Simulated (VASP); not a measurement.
# C (an interface model) in VASP: further runs

The runs below take C (an interface model) through single point, with PBE.

Program: VASP 6.6.1. These are calculated values, not measurements. Logs are shortened: lines on timing, memory, paths and dates and some standing lists are left out, and cuts for length are marked.

## Step 1: The cell of the first run

The cell holds layers of an interface, 16 atoms: a = 2.526 Å, b = 2.526 Å, c = 16.497 Å, α = 90.00°, β = 90.00°, γ = 120.00°.

## Step 2: Single point, PBE

File INCAR:

```
  PREC = Accurate
  ENCUT = 520
  EDIFF = 1E-6
  ISMEAR = 0
  SIGMA = 0.03
  LREAL = False
  LASPH = True
  NELM = 120
  ALGO = Normal
  ISIF = 2
  LWAVE = False
  LCHARG = False
  GGA = PE
  NBANDS = 46
  GGA_COMPAT = False
```

File KPOINTS:

```
Automatic mesh
0
Gamma
  8 8 2
```

File POSCAR:

```
C
1.0
    2.5255210061      0.0000000290      0.0000000000
   -1.2627605281      2.1871653346      0.0000000000
    0.0000000000      0.0000000000     16.4966324852
C
16
Direct
    0.0000000000      0.0000000000     -0.0005081130
    0.0000000000      0.0000000000      0.0942582156
    0.3333333333      0.6666666667      0.1256514184
    0.3333333333      0.6666666667      0.2190349399
    0.6666666667      0.3333333333      0.2501310396
    0.6666666667      0.3333333333      0.3436190630
    0.0000000000      0.0000000000      0.3747151627
    0.0000000000      0.0000000000      0.4680986842
    0.3333333333      0.6666666667      0.4994918870
    0.3333333333      0.6666666667      0.5942582156
    0.0000000000      0.0000000000      0.6256514184
    0.0000000000      0.0000000000      0.7190349399
    0.6666666667      0.3333333333      0.7501310396
    0.6666666667      0.3333333333      0.8436190630
    0.3333333333      0.6666666667      0.8747151627
    0.3333333333      0.6666666667      0.9680986842
```

Potentials or basis: VASP PAW PBE potentials, release 64 (C).

Command:

```console
$ cat potpaw_PBE.64/C/POTCAR > POTCAR
$ mpirun -np 1 vasp_std > vasp.out
```

OUTCAR:

```text
PREC = Accurate
   ENCUT = 520
   EDIFF = 1E-6
   ISMEAR = 0
   LREAL = False
   LASPH = True
   NELM = 120
   ISIF = 2
   GGA = PE

 ion  position               nearest neighbor table
   1  0.000  0.000  0.999-  16 1.55  16 1.55  16 1.55   2 1.56
   2  0.000  0.000  0.094-   3 1.55   3 1.55   3 1.55   1 1.56
   3  0.333  0.667  0.126-   4 1.54   2 1.55   2 1.55   2 1.55
   4  0.333  0.667  0.219-   3 1.54   5 1.55   5 1.55   5 1.55
   5  0.667  0.333  0.250-   6 1.54   4 1.55   4 1.55   4 1.55
   6  0.667  0.333  0.344-   5 1.54   7 1.55   7 1.55   7 1.55
[... 8 lines left out ...]
  15  0.333  0.667  0.875-  16 1.54  14 1.55  14 1.55  14 1.55
  16  0.333  0.667  0.968-  15 1.54   1 1.55   1 1.55   1 1.55

  LATTYP: Found a hexagonal cell.
 ALAT       =     2.5255210061
 C/A-ratio  =     6.5319719952

  Lattice vectors:

 A1 = (   2.5255210061,   0.0000000290,   0.0000000000)
 A2 = (  -1.2627605281,   2.1871653346,   0.0000000000)
 A3 = (   0.0000000000,   0.0000000000,  16.4966324852)

Analysis of symmetry for initial positions (statically):
=====================================================================
 Subroutine PRICEL returns:
 Original cell was already a primitive cell.

 Routine SETGRP: Setting up the symmetry group for a
 hexagonal supercell.

 Subroutine GETGRP returns: Found 24 space group operations
 (whereof  6 operations were pure point group operations)
 out of a pool of 24 trial point group operations.

The static configuration has the point symmetry C_3v.
 The point group associated with its full space group is D_6h.

Analysis of symmetry for dynamics (positions and initial velocities):
=====================================================================
 Subroutine PRICEL returns:
 Original cell was already a primitive cell.

 Routine SETGRP: Setting up the symmetry group for a
 hexagonal supercell.

 Subroutine GETGRP returns: Found 24 space group operations
 (whereof  6 operations were pure point group operations)
 out of a pool of 24 trial point group operations.

The dynamic configuration has the point symmetry C_3v.
 The point group associated with its full space group is D_6h.

 Subroutine INISYM returns: Found 24 space group operations
 (whereof  6 operations are pure point group operations),
[... 120 lines left out ...]
   LREAL  =      F    real-space projection
   EDIFFG = 0.1E-04   stopping-criterion for IOM
   NSW    =      0    number of steps for IOM
   IBRION =     -1    ionic relax: 0-MD 1-quasi-New 2-CG
   NFREE  =      0    steps in history (QN), initial steepest desc. (CG)
   ISIF   =      2    stress and relaxation
   ISYM   =      2    0-nonsym 1-usesym 2-fastsym
   POTIM  = 0.5000    time-step for ionic-motion
   TEBEG  =    0.0;   TEEND  =   0.0 temperature during run
   PSTRESS=    0.0 pullay stress
   NELECT =      64.0000    total number of electrons
   NUPDOWN=      -1.0000    fix difference up-down
   EMIN   =  10.00;   EMAX   =-10.00  energy-range for DOS
   EFERMI =   0.00;   METHOD = LEGACY
   ISMEAR =     0;   SIGMA  =   0.03  broadening in eV -4-tet -1-fermi 0-gaus
   EFERMI_NEDOS =   21; number of points for ismear=-14 and -15
   IALGO  =     38    algorithm
   IMIX   =      4    mixing-type and parameters
     AMIX     =   0.40;   BMIX     =  1.00
     AMIX_MAG =   1.60;   BMIX_MAG =  1.00
  volume/ion in A,a.u.               =       5.70        38.43
  Fermi-wavevector in a.u.,A,eV,Ry     =   1.455210  2.749947 28.812169  2.117635
  Thomas-Fermi vector in A             =   2.572271
   LORBIT       =      0    0 simple, 1 ext, 2 COOP (PROOUT), +10 PAW based schemes
   GGA     = PE    functional components
   LHFCALC =     F    Hartree Fock is set to
   AEXX    =    0.0000 exact exchange contribution
   IVDW    =     0    specifies the selected vdW correction
   LEPSILON=     F    determine dielectric tensor
   LRPA    =     F    only Hartree local field effects (RPA)
 non-spin polarized calculation
 Gauss-broadening in eV      SIGMA  =   0.03
  energy-cutoff  :      520.00
  volume of cell :       91.12
 maximum number of plane-waves:      2486
 NGX is ok and might be reduce to    20
   NGX =  9   NGY =  9   NGZ = 61

 number of electron      63.9999999 magnetization

 Free energy of the ion-electron system (eV)
  ---------------------------------------------------
  ext. energy  EPLUGINS =         0.00000000
  ---------------------------------------------------
  free energy    TOTEN  =      -145.40660268 eV

  energy without entropy =     -145.40660268  energy(sigma->0) =     -145.40660268

 E-fermi :   9.9593     XC(G=0): -13.2292

 val. band max:        9.7367682138   @ k =   0.0000   0.0000   0.0000
 cond. band min:      14.0931903619   @ k =   0.3750   0.0000   0.0000
 fundamental gap:      4.3564221481
 Fermi energy:         9.9593250491

 k-point     1 :       0.0000    0.0000    0.0000
  band No.  band energies     occupation
      1     -11.7594      2.00000
      2     -11.3580      2.00000
      3     -11.2965      2.00000
      4     -10.0708      2.00000
      5     -10.0198      2.00000
      6      -7.9993      2.00000
[... 929 lines left out ...]
     43      20.3779      0.00000
     44      20.3784      0.00000
 [bands above 44 left out]

------------------------ aborting loop because EDIFF is reached ----------------------------------------

  FORCE on cell =-STRESS in cart. coord.  units (eV):
  Direction    XX          YY          ZZ          XY          YZ          ZX
  --------------------------------------------------------------------------------------
  -------------------------------------------------------------------------------------
  Total       -0.5930645     -0.5930645      2.6382123     -0.0000000     -0.0000000      0.0000000
  in kB      -10.4276052    -10.4276052     46.3865874     -0.0000000     -0.0000000      0.0000000
  external PRESSURE =       8.5104590 kB  Pullay stress =       0.0000000 kB

 VOLUME and BASIS-vectors are now :
 -----------------------------------------------------------------------------
  energy-cutoff  :      520.00
  volume of cell :       91.12
      direct lattice vectors                 reciprocal lattice vectors
     2.525521006  0.000000029  0.000000000     0.395957900  0.228606406  0.000000000
    -1.262760528  2.187165335  0.000000000    -0.000000005  0.457212803  0.000000000
     0.000000000  0.000000000 16.496632485     0.000000000  0.000000000  0.060618432

 POSITION                                       TOTAL-FORCE (eV/Angst)
 -----------------------------------------------------------------------------------
      0.00000      0.00000     16.48825        -0.000000     -0.000000     -0.046145
      0.00000      0.00000      1.55494        -0.000000     -0.000000      0.046145
     -0.00000      1.45811      2.07283        -0.000000      0.000000     -0.020808
     -0.00000      1.45811      3.61334        -0.000000      0.000000     -0.022692
      1.26276      0.72906      4.12632        -0.000000     -0.000000      0.030728
      1.26276      0.72906      5.66856        -0.000000      0.000000     -0.030728
[... 8 lines left out ...]
     -0.00000      1.45811     14.42985         0.000000      0.000000      0.022692
     -0.00000      1.45811     15.97037        -0.000000     -0.000000      0.020808
 -----------------------------------------------------------------------------------
    total drift:                                0.000000     -0.000000      0.000023

  FREE ENERGIE OF THE ION-ELECTRON SYSTEM (eV)
  ---------------------------------------------------
  free  energy   TOTEN  =      -145.4066026794 eV

  energy  without entropy=     -145.4066026794  energy(sigma->0) =     -145.40660268
```

stdout:

```text
POSCAR found type information on POSCAR C
 POSCAR found :  1 types and      16 ions
 scaLAPACK will be used
 LDA part: xc-table for (Slater+PW92), standard interpolation
 POSCAR, INCAR and KPOINTS ok, starting setup
 FFT: planning ... GRIDC
 FFT: planning ... GRID_SOFT
 FFT: planning ... GRID
 WAVECAR not read
 entering main loop
```

Run time: 2 min. Hardware: 1 thread of Intel Xeon 8481C, shared host; peak memory 0.22 GiB.

What came out:

```
Free energy            : -145.4066 eV
Pressure               : 0.9 GPa
Largest force          : 0.046 eV/Å
Band gap on the k mesh : 4.36 eV (least direct gap 5.37 eV)
```

Forces in eV/Å, atoms in the order of the input:
```
C    0.000  0.000 -0.046
C    0.000  0.000  0.046
C    0.000  0.000 -0.021
C    0.000  0.000 -0.023
C    0.000  0.000  0.031
C    0.000  0.000 -0.031
C    0.000  0.000  0.023
C    0.000  0.000  0.021
C    0.000  0.000 -0.046
C    0.000  0.000  0.046
C    0.000  0.000 -0.021
C    0.000  0.000 -0.023
C    0.000  0.000  0.031
C    0.000  0.000 -0.031
C    0.000  0.000  0.023
C    0.000  0.000  0.021
```

Levels at points of the mesh, in eV from the valence-band top:
```tsv
k point	band 30	band 31	band 32	band 33	band 34	band 35
(0.00, 0.00, 0.00)	-0.11	0.00	0.00	5.37	5.37	5.62
(0.50, 0.00, 0.00)	-3.57	-3.30	-2.85	4.58	4.88	4.96
(0.00, 0.00, 0.50)	-0.19	-0.19	-0.19	5.61	5.61	5.61
(0.50, 0.00, 0.50)	-3.53	-3.05	-3.05	4.66	4.66	5.34
```

## Step 3: Single point, PBE

File INCAR:

```
SYSTEM = C
ALGO = Normal
EDIFF = 1E-6
ENCUT = 520
GGA = PE
GGA_COMPAT = .False.
ISIF = 2
ISMEAR = 0
LASPH = .True.
LCHARG = .False.
LREAL = .False.
LWAVE = .False.
NBANDS = 46
NELM = 120
PREC = Accurate
SIGMA = 0.03
```

File KPOINTS:

```
k-points
0
Gamma
  12 12 2
  0 0 0
```

File POSCAR:

```
C
1.0
    2.5255210061      0.0000000290      0.0000000000
   -1.2627605281      2.1871653346      0.0000000000
    0.0000000000      0.0000000000     16.4966324852
C
16
Direct
    0.0000000000      0.0000000000     -0.0005600017
    0.0000000000      0.0000000000      0.0943101043
    0.3333333333      0.6666666667      0.1256519200
    0.3333333333      0.6666666667      0.2190225814
    0.6666666667      0.3333333333      0.2501612319
    0.6666666667      0.3333333333      0.3435888707
    0.0000000000      0.0000000000      0.3747275212
    0.0000000000      0.0000000000      0.4680981826
    0.3333333333      0.6666666667      0.4994399983
    0.3333333333      0.6666666667      0.5943101043
    0.0000000000      0.0000000000      0.6256519200
    0.0000000000      0.0000000000      0.7190225814
    0.6666666667      0.3333333333      0.7501612319
    0.6666666667      0.3333333333      0.8435888707
    0.3333333333      0.6666666667      0.8747275212
    0.3333333333      0.6666666667      0.9680981826
```

Potentials or basis: VASP PAW PBE potentials, release 64 (C).

Command:

```console
$ cat potpaw_PBE.64/C/POTCAR > POTCAR
$ mpirun -np 1 vasp_std > vasp.out
```

It took 3.7 min on 1 thread of Intel Xeon 8481C, shared host; peak memory 0.26 GiB.

It converged, with:

| Property | Result |
| --- | --- |
| Free energy | -145.4100 eV |
| Pressure | 0.9 GPa |
| Largest force | 0.005 eV/Å |
| Band gap on the k mesh | 4.38 eV (least direct gap 5.38 eV) |

Forces in eV/Å, atoms in the order of the input:
```
C    0.000  0.000  0.005
C    0.000  0.000 -0.005
C    0.000  0.000 -0.005
C    0.000  0.000  0.001
C    0.000  0.000 -0.002
C    0.000  0.000  0.002
C    0.000  0.000 -0.001
C    0.000  0.000  0.005
C    0.000  0.000  0.005
C    0.000  0.000 -0.005
C    0.000  0.000 -0.005
C    0.000  0.000  0.001
C    0.000  0.000 -0.002
C    0.000  0.000  0.002
C    0.000  0.000 -0.001
C    0.000  0.000  0.005
```

Stress tensor (GPa, compression positive):
```
-1.05  0.00  0.00
 0.00 -1.05  0.00
 0.00  0.00  4.66
```

Levels at points of the mesh, in eV from the valence-band top:
```tsv
k point	band 28	band 29	band 30	band 31	band 32	band 33	band 34	band 35	band 36	band 37
(0.00, 0.00, 0.00)	-0.62	-0.62	-0.10	0.00	0.00	5.38	5.38	5.62	6.07	6.07
(0.50, 0.00, 0.00)	-3.77	-3.59	-3.56	-3.30	-2.85	4.58	4.89	4.96	5.36	5.92
(0.00, 0.00, 0.50)	-0.81	-0.19	-0.19	-0.19	-0.19	5.61	5.61	5.61	5.61	6.02
(0.50, 0.00, 0.50)	-4.24	-3.53	-3.53	-3.05	-3.05	4.67	4.67	5.34	5.34	5.71
```
